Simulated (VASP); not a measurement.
# AuCl2 (P1) in VASP: a series of runs, part 2 of 2

VASP 6.6.1.

## 3. Single point, PBE, collinear spin

Input file INCAR:

```
SYSTEM = AuCl2
PREC     = Accurate       ! precision mode
ENCUT    = 520            ! plane-wave cutoff, eV
EDIFF    = 1E-7           ! SCF threshold, eV
ISMEAR   = -1             ! smearing method
SIGMA    = 0.1            ! smearing width, eV
LREAL    = .False.        ! projectors in reciprocal space
LASPH    = .True.         ! aspherical terms in the spheres
NELM     = 150            ! most SCF steps
ALGO     = Normal         ! electronic algorithm
ISIF     = 2              ! what is computed and relaxed
LWAVE    = .False.        ! write WAVECAR
LCHARG   = .True.         ! write CHGCAR
ISPIN    = 2              ! spin polarisation
MAGMOM   = 3 2 1 1 3 3    ! initial moments
LORBIT   = 11             ! projections on sites
LMAXMIX  = 4              ! l up to which the mixer works
GGA      = PE             ! functional
LELF     = .True.         ! ELF
LVHAR    = .True.       
NBANDS   = 38             ! bands
```

Input file KPOINTS:

```
Automatic mesh
0
Gamma
  5 5 2
  0.5 0.5 0
```

Input file POSCAR:

```
AuCl2
1.0
    3.8356898700     -0.0047464700      0.0138532300
   -0.0041602500      3.3514259400     -0.0063946400
    0.0399961200     -0.0210590200     11.1368830800
Au Cl
2 4
Direct
    0.0696360000      0.5555940000      0.0109150000
    0.5197510000      0.0433720000      0.4935320000
    0.2226860000      0.8945840000      0.1595250000
    0.2990430000      0.5684880000      0.6160410000
    0.6721810000      0.5099330000      0.3605860000
    0.7004830000      0.0501610000      0.8486460000
```

Potentials or basis: VASP PAW PBE potentials, release 64 (Au, Cl).

On the command line:

```sh
$ cat potpaw_PBE.64/Au/POTCAR potpaw_PBE.64/Cl/POTCAR > POTCAR
$ mpirun -np 1 vasp_std > vasp.out
```

OUTCAR:

```text
SYSTEM = AuCl2
   PREC = Accurate
   ENCUT = 520
   EDIFF = 1E-7
   ISMEAR = -1
   LREAL = .False.
   LASPH = .True.
   NELM = 150
   ISIF = 2
   ISPIN = 2
   LORBIT = 11
   GGA = PE

 ion  position               nearest neighbor table
   1  0.070  0.556  0.011-   3 2.09   3 2.84   6 2.84   6 2.85
   2  0.520  0.043  0.494-   5 2.23   4 2.26   4 2.38   5 2.39
   3  0.223  0.895  0.160-   1 2.09   1 2.84
   4  0.299  0.568  0.616-   2 2.26   2 2.38
   5  0.672  0.510  0.361-   2 2.23   2 2.39
   6  0.700  0.050  0.849-   1 2.84   1 2.85

  LATTYP: Found a triclinic cell.
 ALAT       =    11.1369748096
 B/A-ratio  =     0.3444129029
 C/A-ratio  =     0.3009286346
 COS(alpha) =     0.0024856528
 COS(beta)  =     0.0038033783
 COS(gamma) =     0.0072052147

  Lattice vectors:

 A1 = (  -0.0399961200,   0.0210590200, -11.1368830800)
 A2 = (  -3.8356898700,   0.0047464700,  -0.0138532300)
 A3 = (  -0.0041602500,   3.3514259400,  -0.0063946400)

Analysis of symmetry for initial positions (statically):
=====================================================================
 Subroutine PRICEL returns:
 Original cell was already a primitive cell.

 Routine SETGRP: Setting up the symmetry group for a
 triclinic supercell.

 Subroutine GETGRP returns: Found  1 space group operations
 (whereof  1 operations were pure point group operations)
 out of a pool of  2 trial point group operations.

The static configuration has the point symmetry C_1 .

Analysis of symmetry for dynamics (positions and initial velocities):
=====================================================================
 Subroutine PRICEL returns:
 Original cell was already a primitive cell.

 Routine SETGRP: Setting up the symmetry group for a
 triclinic supercell.

 Subroutine GETGRP returns: Found  1 space group operations
 (whereof  1 operations were pure point group operations)
 out of a pool of  2 trial point group operations.

The dynamic configuration has the point symmetry C_1 .

Analysis of structural, dynamic, and magnetic symmetry:
=====================================================================
 Subroutine PRICEL returns:
 Original cell was already a primitive cell.

 Routine SETGRP: Setting up the symmetry group for a
 triclinic supercell.

 Subroutine GETGRP returns: Found  1 space group operations
 (whereof  1 operations were pure point group operations)
 out of a pool of  2 trial point group operations.

The overall configuration has the point symmetry C_1 .

 Subroutine INISYM returns: Found  1 space group operations
 (whereof  1 operations are pure point group operations),
 and found     1 'primitive' translations

----------------------------------------------------------------------------------------

                                     Primitive cell

  volume of cell :     143.1624

  direct lattice vectors                    reciprocal lattice vectors
     3.835689870 -0.004746470  0.013853230     0.260713072  0.000321848 -0.000935696
    -0.004160250  3.351425940 -0.006394640     0.000367199  0.298381986  0.000562899
[... 96 lines left out ...]
   NSW    =      0    number of steps for IOM
   IBRION =     -1    ionic relax: 0-MD 1-quasi-New 2-CG
   NFREE  =      0    steps in history (QN), initial steepest desc. (CG)
   ISIF   =      2    stress and relaxation
   ISYM   =      2    0-nonsym 1-usesym 2-fastsym
   POTIM  = 0.5000    time-step for ionic-motion
   TEBEG  =    0.0;   TEEND  =   0.0 temperature during run
   PSTRESS=    0.0 pullay stress
   NELECT =      50.0000    total number of electrons
   NUPDOWN=      -1.0000    fix difference up-down
   EMIN   =  10.00;   EMAX   =-10.00  energy-range for DOS
   EFERMI =   0.00;   METHOD = LEGACY
   ISMEAR =    -1;   SIGMA  =   0.10  broadening in eV -4-tet -1-fermi 0-gaus
   EFERMI_NEDOS =   21; number of points for ismear=-14 and -15
   IALGO  =     38    algorithm
   IMIX   =      4    mixing-type and parameters
     AMIX     =   0.40;   BMIX     =  1.00
     AMIX_MAG =   1.60;   BMIX_MAG =  1.00
  volume/ion in A,a.u.               =      23.86       161.02
  Fermi-wavevector in a.u.,A,eV,Ry     =   1.152892  2.178649 18.084311  1.329159
  Thomas-Fermi vector in A             =   2.289540
   LORBIT       =     11    0 simple, 1 ext, 2 COOP (PROOUT), +10 PAW based schemes
   GGA     = PE    functional components
   LHFCALC =     F    Hartree Fock is set to
   AEXX    =    0.0000 exact exchange contribution
   IVDW    =     0    specifies the selected vdW correction
   LEPSILON=     F    determine dielectric tensor
   LRPA    =     F    only Hartree local field effects (RPA)
 spin polarized calculation
  energy-cutoff  :      520.00
  volume of cell :      143.16
 maximum number of plane-waves:      3879
 NGX is ok and might be reduce to    30
   NGX = 15   NGY = 13   NGZ = 41

 number of electron      50.0000006 magnetization       0.0016975

 number of electron      50.0000006 magnetization      -0.0001675

 Free energy of the ion-electron system (eV)
  ---------------------------------------------------
  ext. energy  EPLUGINS =         0.00000000
  ---------------------------------------------------
  free energy    TOTEN  =       -13.12872500 eV

  energy without entropy =      -12.94447405  energy(sigma->0) =      -13.03659952

 E-fermi :   2.8819     XC(G=0):  -9.2154

 val. band max:        2.8606888819   @ k =   0.1000   0.3000   0.5000
 cond. band min:       2.9043332545   @ k =   0.5000   0.3000   0.5000
 fundamental gap:      0.0436443726
 Fermi energy:         2.8819354827

 spin component 1

 k-point     1 :       0.1000    0.1000   -0.0000
  band No.  band energies     occupation
      1     -14.0516      1.00000
      2     -13.1939      1.00000
      3     -12.5431      1.00000
      4     -10.8970      1.00000
      5      -4.6431      1.00000
      6      -4.4516      1.00000
[... 949 lines left out ...]
     36      12.7820      0.00000
     37      12.9675      0.00000

 [... further k-points ...]

 spin component 2

 k-point     1 :       0.1000    0.1000   -0.0000
  band No.  band energies     occupation
      1     -14.0516      1.00000
      2     -13.1939      1.00000
      3     -12.5432      1.00000
      4     -10.8970      1.00000
      5      -4.6430      1.00000
      6      -4.4515      1.00000
[... 949 lines left out ...]
     36      12.7820      0.00000
     37      12.9674      0.00000

 [... further k-points ...]

 [bands above 37 left out]

------------------------ aborting loop because EDIFF is reached ----------------------------------------

  FORCE on cell =-STRESS in cart. coord.  units (eV):
  Direction    XX          YY          ZZ          XY          YZ          ZX
  --------------------------------------------------------------------------------------
  -------------------------------------------------------------------------------------
  Total        2.1118779     10.5039746      8.8580264      1.5589791      0.6042600     -1.4043006
  in kB       23.6347203    117.5534367     99.1330892     17.4470481      6.7624723    -15.7159903
  external PRESSURE =      80.1070821 kB  Pullay stress =       0.0000000 kB

 VOLUME and BASIS-vectors are now :
 -----------------------------------------------------------------------------
  energy-cutoff  :      520.00
  volume of cell :      143.16
      direct lattice vectors                 reciprocal lattice vectors
     3.835689870 -0.004746470  0.013853230     0.260713072  0.000321848 -0.000935696
    -0.004160250  3.351425940 -0.006394640     0.000367199  0.298381986  0.000562899
     0.039996120 -0.021059020 11.136883080    -0.000324092  0.000170926  0.089793217

 POSITION                                       TOTAL-FORCE (eV/Angst)
 -----------------------------------------------------------------------------------
      0.26523      1.86147      0.11897        -2.022409     -2.380992     -3.920854
      2.01316      0.13250      5.50333        -0.259290     -0.282177      0.183002
      0.85681      2.99372      1.77398         1.051397      2.172994      2.508034
      1.16931      1.89085      6.86128        -0.610657     -0.487819      1.464745
      2.59058      1.69822      4.02186         0.875520      0.614031     -1.373074
      2.72057      0.14691      9.46065         0.965438      0.363963      1.138147
 -----------------------------------------------------------------------------------
    total drift:                               -0.000197      0.000425     -0.000056

  FREE ENERGIE OF THE ION-ELECTRON SYSTEM (eV)
  ---------------------------------------------------
  free  energy   TOTEN  =       -13.1287249971 eV

  energy  without entropy=      -12.9444740487  energy(sigma->0) =      -13.03659952

 total charge

# of ion       s       p       d       tot
------------------------------------------
    1        0.514   0.256   8.809   9.579
    2        0.583   0.421   8.741   9.745
    3        1.612   3.483   0.000   5.095
    4        1.616   3.454   0.000   5.071
    5        1.618   3.458   0.000   5.077
    6        1.613   3.408   0.000   5.021
--------------------------------------------------
tot          7.557  14.481  17.550  39.587

 magnetization (x)

# of ion       s       p       d       tot
------------------------------------------
    1       -0.000  -0.000  -0.000  -0.000
    2        0.000  -0.000   0.000   0.000
    3       -0.000  -0.000   0.000  -0.000
    4        0.000   0.000   0.000   0.000
    5        0.000   0.000   0.000   0.000
    6       -0.000  -0.000   0.000  -0.000
--------------------------------------------------
tot         -0.000  -0.000  -0.000  -0.000
```

It took 7.3 min on 1 thread of Intel Xeon Platinum 8259CL at 2.50GHz (Skylake/Cascade Lake), shared host; peak memory 0.43 GiB.

Results:

```
Free energy                                           : -13.1287 eV
Pressure                                              : 8.0 GPa
Largest force                                         : 5.013 eV/Å
Band gap on the k mesh                                : zero (filled and empty bands overlap)
Net moment                                            : 0.00 μB per cell
Valence electrons inside the program's atomic spheres : Au 9.58, 9.74; Cl 5.09, 5.07, 5.08, 5.02
```

Forces in eV/Å, atoms in the order of the input:
```
Au  -2.022 -2.381 -3.921
Au  -0.259 -0.282  0.183
Cl   1.051  2.173  2.508
Cl  -0.611 -0.488  1.465
Cl   0.876  0.614 -1.373
Cl   0.965  0.364  1.138
```

Levels at points of the mesh, in eV from the Fermi level:
Spin up:
| k point | band 21 | band 22 | band 23 | band 24 | band 25 | band 26 | band 27 | band 28 | band 29 | band 30 |
| --- | --- | --- | --- | --- | --- | --- | --- | --- | --- | --- |
| (0.50, 0.50, 0.00) | -1.85 | -1.46 | -1.05 | -0.88 | 0.15 | 0.28 | 2.96 | 3.22 | 3.84 | 5.13 |
| (0.50, 0.50, 0.50) | -1.83 | -1.46 | -1.07 | -0.87 | 0.10 | 0.28 | 2.96 | 3.23 | 3.91 | 5.21 |
Spin down:
```csv
k point,band 21,band 22,band 23,band 24,band 25,band 26,band 27,band 28,band 29,band 30
"(0.50, 0.50, 0.00)",-1.85,-1.46,-1.05,-0.88,0.15,0.28,2.96,3.22,3.84,5.13
"(0.50, 0.50, 0.50)",-1.83,-1.46,-1.07,-0.87,0.10,0.28,2.96,3.23,3.91,5.21
```

Caveat: the k points lie up to 0.37 Å⁻¹ apart; spin-orbit coupling is left out, which moves the levels of the heavy elements; forces of over 1 eV/Å act on the atoms, so gaps and moduli don't describe the material at rest.
